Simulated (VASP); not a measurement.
# ReS2 (P4/mmm) in VASP: notebook, part 2 of 2

VASP 6.6.1.

### 4 Single point, PBE, collinear spin (atoms taken out)

File INCAR:

```
PREC = Accurate
ENCUT = 520
EDIFF = 1E-6
ISMEAR = 0
SIGMA = 0.1
LREAL = F
LASPH = T
NELM = 150
ALGO = Normal
ISIF = 2
LWAVE = F
LCHARG = T
ISPIN = 2
MAGMOM = 1 0 0
LORBIT = 11
LMAXMIX = 4
GGA = PE
LELF = T
LVHAR = T
NBANDS = 20
```

File KPOINTS:

```
regular mesh
0
Gamma
  4 4 6
```

File POSCAR:

```
ReS2
1.0
    4.1005837885      0.0000000000      0.0000000000
    0.0000000000      4.1005837885      0.0000000000
    0.0000000000      0.0000000000      2.9766072202
Re S
1 2
Direct
    0.0000000000      0.0000000000      0.0000000000
    0.5000000000      0.0000000000      0.5000000000
    0.0000000000      0.5000000000      0.5000000000
```

Potentials or basis: VASP PAW PBE potentials, release 64 (Re, S).

The run is started by

```
$ cat potpaw_PBE.64/Re/POTCAR potpaw_PBE.64/S/POTCAR > POTCAR
$ mpirun -np 1 vasp_std > vasp.out
```

OUTCAR:

```text
PREC = Accurate
   ENCUT = 520
   EDIFF = 1E-6
   ISMEAR = 0
   LREAL = F
   LASPH = T
   NELM = 150
   ISIF = 2
   ISPIN = 2
   LORBIT = 11
   GGA = PE

 ion  position               nearest neighbor table
   1  0.000  0.000  0.000-   2 2.53   3 2.53   2 2.53   3 2.53   3 2.53   3 2.53   2 2.53   2 2.53

   2  0.500  0.000  0.500-   1 2.53   1 2.53   1 2.53   1 2.53
   3  0.000  0.500  0.500-   1 2.53   1 2.53   1 2.53   1 2.53

  LATTYP: Found a simple tetragonal cell.
 ALAT       =     4.1005837885
 C/A-ratio  =     0.7258984022

  Lattice vectors:

 A1 = (   4.1005837885,   0.0000000000,   0.0000000000)
 A2 = (   0.0000000000,   4.1005837885,   0.0000000000)
 A3 = (   0.0000000000,   0.0000000000,   2.9766072202)

Analysis of symmetry for initial positions (statically):
=====================================================================
 Subroutine PRICEL returns:
 Original cell was already a primitive cell.

 Routine SETGRP: Setting up the symmetry group for a
[... 1297 lines left out ...]
     20      21.3273      0.00000

------------------------ aborting loop because EDIFF is reached ----------------------------------------

  FORCE on cell =-STRESS in cart. coord.  units (eV):
  Direction    XX          YY          ZZ          XY          YZ          ZX
  --------------------------------------------------------------------------------------
  -------------------------------------------------------------------------------------
  Total        0.0685628      0.0685628      0.0965833      0.0000000      0.0000000     -0.0000000
  in kB        2.1947555      2.1947555      3.0917159      0.0000000      0.0000000     -0.0000000
  external PRESSURE =       2.4937423 kB  Pullay stress =       0.0000000 kB

 VOLUME and BASIS-vectors are now :
 -----------------------------------------------------------------------------
  energy-cutoff  :      520.00
  volume of cell :       50.05
      direct lattice vectors                 reciprocal lattice vectors
     4.100583788  0.000000000  0.000000000     0.243867715  0.000000000  0.000000000
     0.000000000  4.100583788  0.000000000     0.000000000  0.243867715  0.000000000
     0.000000000  0.000000000  2.976607220     0.000000000  0.000000000  0.335952958

 POSITION                                       TOTAL-FORCE (eV/Angst)
 -----------------------------------------------------------------------------------
      0.00000      0.00000      0.00000         0.000000      0.000000      0.000000
      2.05029      0.00000      1.48830         0.000000      0.000000      0.000000
      0.00000      2.05029      1.48830         0.000000      0.000000      0.000000
 -----------------------------------------------------------------------------------
    total drift:                                0.000000      0.000000      0.000000

  FREE ENERGIE OF THE ION-ELECTRON SYSTEM (eV)
  ---------------------------------------------------
  free  energy   TOTEN  =       -18.6981418036 eV

  energy  without entropy=      -18.6731355152  energy(sigma->0) =      -18.68563866

 total charge

# of ion       s       p       d       tot
------------------------------------------
    1        0.471   0.449   4.832   5.752
    2        1.375   2.252   0.000   3.628
    3        1.375   2.252   0.000   3.628
--------------------------------------------------
tot          3.222   4.954   4.832  13.008

 magnetization (x)

# of ion       s       p       d       tot
------------------------------------------
    1        0.000   0.000   0.005   0.005
    2        0.000   0.000   0.000   0.000
    3        0.000   0.000   0.000   0.000
--------------------------------------------------
tot          0.001   0.001   0.005   0.006
```

It took 40 s on 1 thread of AMD EPYC 9R45 (Zen 5), shared host; peak memory 0.16 GiB.

What came out:

* Free energy: -18.6981 eV
* Pressure: 0.2 GPa
* Net moment: 0.01 μB per cell
* Valence electrons inside the program's atomic spheres: Re 5.75; S 3.63

Levels at points of the mesh, in eV from the Fermi level:
Spin up:
```csv
k point,band 6,band 7,band 8,band 9,band 10,band 11,band 12,band 13
"(0.00, 0.00, 0.00)",-1.83,-1.27,-0.93,-0.93,-0.66,-0.66,0.40,0.72
"(0.50, 0.00, 0.00)",-3.20,-3.19,-2.78,-0.88,-0.48,1.33,1.46,3.95
"(0.50, 0.50, 0.00)",-3.13,-3.13,-2.20,0.88,1.03,3.98,3.98,5.01
"(0.00, 0.00, 0.50)",-6.61,-0.78,-0.57,-0.57,2.24,3.96,4.17,4.47
"(0.50, 0.00, 0.50)",-3.50,-2.20,-1.97,-1.52,-1.36,-0.11,2.42,5.42
"(0.50, 0.50, 0.50)",-4.97,-2.25,-1.54,-1.37,-0.25,-0.25,-0.02,1.59
```
Spin down:
| k point | band 6 | band 7 | band 8 | band 9 | band 10 | band 11 | band 12 | band 13 |
| --- | --- | --- | --- | --- | --- | --- | --- | --- |
| (0.00, 0.00, 0.00) | -1.83 | -1.27 | -0.93 | -0.93 | -0.66 | -0.66 | 0.41 | 0.72 |
| (0.50, 0.00, 0.00) | -3.20 | -3.19 | -2.78 | -0.88 | -0.48 | 1.34 | 1.46 | 3.95 |
| (0.50, 0.50, 0.00) | -3.13 | -3.13 | -2.20 | 0.88 | 1.03 | 3.98 | 3.98 | 5.01 |
| (0.00, 0.00, 0.50) | -6.61 | -0.78 | -0.57 | -0.57 | 2.24 | 3.96 | 4.17 | 4.47 |
| (0.50, 0.00, 0.50) | -3.50 | -2.19 | -1.97 | -1.52 | -1.36 | -0.11 | 2.42 | 5.43 |
| (0.50, 0.50, 0.50) | -4.97 | -2.24 | -1.54 | -1.37 | -0.24 | -0.24 | -0.02 | 1.59 |

Caveat: the k points lie up to 0.38 Å⁻¹ apart; the cell differs from its parent crystal (atoms taken out); spin-orbit coupling is left out, which moves the levels of the heavy elements.

### 5 Overview

| task | spin | cell | k mesh | cutoff (eV) | gap on the mesh (eV) | pressure (GPa) | moment (μB) |
| --- | --- | --- | --- | --- | --- | --- | --- |
| relaxation of cell and atoms | off | relaxed from a = 4.101, b = 4.101, c = 2.977 Å, 3 atoms | 12 × 12 × 16 | 600 | none | 0.0 | - |
| single point | collinear | a = 4.203, b = 4.203, c = 2.972 Å, 3 atoms | 4 × 4 × 6 | 520 | none | -5.4 | 0.44 |
| single point | collinear | a = 4.101, b = 4.101, c = 2.977 Å, 3 atoms | 4 × 4 × 6 | 520 | none | 0.2 | 0.01 |

Alike in all rows: level PBE; potentials or basis VASP PAW PBE potentials, release 64 (Re, S); smearing gaussian 0.1 eV.

Caveats: some runs use coarse meshes; spin-orbit coupling is left out, which moves the levels of the heavy elements; an odd number of electrons without spin polarisation forces a metal (at least some runs); a magnetic or distorted state may lie lower (at least some runs); a moment this small can come from the mesh or the smearing (at least some runs).

Absolute energies hang on the potentials; compare differences alone.
